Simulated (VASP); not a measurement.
```xyz
2
Lattice="1.3655 -2.3651 0.0000 1.3655 2.3651 0.0000 0.0000 0.0000 4.3062" Properties=species:S:1:pos:R:3 pbc="T T T"
Os     1.3655     0.7884     1.0766
Os     1.3655    -0.7884     3.2297
```

All values below come from PBEsol GGA, VASP's PBE PAW potentials (set 64) (plane waves; VASP). Numerical set-up: 480 eV cut-off, 18×18×10 Γ-centred mesh, first-order Methfessel-Paxton smearing of 0.10 eV, potentials Os.

Each row applies one change to this cell, which was relaxed at other settings and keeps the small stress of the first row; at a fixed cut-off the stress holds a Pulay part, so it need not integrate to ΔE exactly. Stress is in GPa, positive when the cell is compressed.

```tsv
change	ΔE (meV/atom)	σxx	σyy	σzz	largest shear component, with its sign (GPa)	largest force (eV/Å)
none	0.0	-0.60	-0.60	1.31	0.00	0.000
isotropic strain of +0.5 %	4.1	-6.82	-6.82	-5.44	0.00	0.000
isotropic strain of -0.5 %	4.6	6.13	6.13	8.62	0.00	0.000
isotropic strain of +1.0 %	16.4	-12.56	-12.56	-11.67	0.00	0.000
isotropic strain of -1.0 %	…	…	…	…	…	…
isotropic strain of +1.5 %	36.3	-17.85	-17.85	-17.43	0.00	0.000
isotropic strain of -1.5 %	41.7	21.25	21.25	25.00	0.00	0.000
isotropic strain of +2.0 %	63.5	-22.72	-22.72	-22.73	0.00	0.000
isotropic strain of -2.0 %	…	…	…	…	…	…
isotropic strain of +2.5 %	97.5	-27.20	-27.20	-27.60	0.00	0.000
isotropic strain of -2.5 %	120.1	38.85	38.85	44.04	0.00	0.000
isotropic strain of +3.0 %	137.9	-31.30	-31.30	-32.07	0.00	0.000
isotropic strain of -3.0 %	176.3	48.68	48.68	54.65	0.00	0.000
```

**Question.** Complete the blanks.

**Answer.** 
- isotropic strain of -1.0 %, ΔE (meV/atom): 18.3
- isotropic strain of -1.0 %, σxx: 13.40
- isotropic strain of -1.0 %, σyy: 13.40
- isotropic strain of -1.0 %, σzz: 16.50
- isotropic strain of -1.0 %, largest shear component, with its sign (GPa): 0.00
- isotropic strain of -1.0 %, largest force (eV/Å): 0.000
- isotropic strain of -2.0 %, ΔE (meV/atom): 75.5
- isotropic strain of -2.0 %, σxx: 29.72
- isotropic strain of -2.0 %, σyy: 29.72
- isotropic strain of -2.0 %, σzz: 34.17
- isotropic strain of -2.0 %, largest shear component, with its sign (GPa): 0.00
- isotropic strain of -2.0 %, largest force (eV/Å): 0.000

Failed runs are left out, and for metals the shear rows, which the mesh's noise covers.

The compound is Os in the hcp structure.
